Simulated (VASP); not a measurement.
Level of theory: PBE GGA, VASP's PBE PAW potentials (set 64) (plane waves; VASP 6.6.1).

Input for VASP

### KPOINTS
```
Automatic mesh
0
Gamma
10 10 10
0 0 0
```

### INCAR
```
SIGMA=0.1
ALGO=Normal   # blocked Davidson
EDIFF=1E-6
ISIF=2   # forces and stress, cell fixed
NELM=100   # most electronic steps
PREC=Accurate
LWAVE=.FALSE.
SYSTEM=Eu
LASPH=.TRUE.
LCHARG=.FALSE.
ISMEAR=1
LREAL=.FALSE.   # projection in real space or not
ENCUT=400
GGA=PE
LMAXMIX=6
```

### POSCAR
```
Eu
1
   -2.3038480000     2.3327270000     2.2377590000
    2.3038480000    -2.3327270000     2.2377590000
    2.3038480000     2.3327270000    -2.2377590000
Eu
1
Direct
  0.0000000000   0.0000000000   0.0000000000
```

POTCAR, in this order: Eu_2 (PBE.64 set). Program: vasp_std.

Output of the run:

OSZICAR:
```
       N       E                     dE             d eps       ncg     rms          rms(c)
DAV:   1     0.659590933621E+01    0.65959E+01   -0.34805E+03  2960   0.669E+02
DAV:   2    -0.174295366017E+01   -0.83389E+01   -0.81619E+01  4384   0.956E+01
DAV:   3    -0.182779179004E+01   -0.84838E-01   -0.80116E-01  3320   0.678E+00
DAV:   4    -0.182931648642E+01   -0.15247E-02   -0.15245E-02  4856   0.139E+00
DAV:   5    -0.182931914777E+01   -0.26614E-05   -0.26615E-05  3320   0.324E-02    0.640E+00
DAV:   6    -0.184081299461E+01   -0.11494E-01   -0.14927E-03  4544   0.400E-01    0.382E+00
DAV:   7    -0.184724891074E+01   -0.64359E-02   -0.36648E-03  4152   0.599E-01    0.557E-02
DAV:   8    -0.184728384169E+01   -0.34931E-04   -0.11539E-04  4704   0.896E-02    0.148E-02
DAV:   9    -0.184729021978E+01   -0.63781E-05   -0.72035E-06  4216   0.215E-02    0.541E-03
DAV:  10    -0.184728999388E+01    0.22590E-06   -0.15606E-06  3760   0.988E-03
   1 F= -.18472900E+01 E0= -.18472058E+01  d E =-.252562E-03
```

### OUTCAR
```
------------------------ aborting loop because EDIFF is reached ----------------------------------------
  FORCE on cell =-STRESS in cart. coord.  units (eV):
  Direction    XX          YY          ZZ          XY          YZ          ZX
  --------------------------------------------------------------------------------------
  Total       -0.2965913     -0.3100303     -0.2349698      0.0000000      0.0000000      0.0000000
  in kB       -9.8782031    -10.3258006     -7.8258502      0.0000000      0.0000000      0.0000000
  external PRESSURE =      -9.3432846 kB  Pullay stress =       0.0000000 kB
  volume of cell :       48.11
      direct lattice vectors                 reciprocal lattice vectors
    -2.303848000  2.332727000  2.237759000     0.000000000  0.214341412  0.223437823
     2.303848000 -2.332727000  2.237759000     0.217028207  0.000000000  0.223437823
     2.303848000  2.332727000 -2.237759000     0.217028207  0.214341412  0.000000000
 POSITION                                       TOTAL-FORCE (eV/Angst)
 -----------------------------------------------------------------------------------
      0.00000      0.00000      0.00000         0.000000     -0.000000     -0.000000
 -----------------------------------------------------------------------------------
    total drift:                                0.000000     -0.000000      0.000000
  FREE ENERGIE OF THE ION-ELECTRON SYSTEM (eV)
  ---------------------------------------------------
  free  energy   TOTEN  =        -1.8472899939 eV

  energy  without entropy=       -1.8470374322  energy(sigma->0) =       -1.84720581
```
(Selected blocks of OUTCAR.)

The 4f electrons are frozen in the core of the lanthanide potential, so 4f levels, which can set the real gap, and their magnetism are missing.

The compound is Eu in the bcc structure. The cell was not relaxed at this level, and the lattice is strained from cubic to body-centred orthorhombic (Immm).
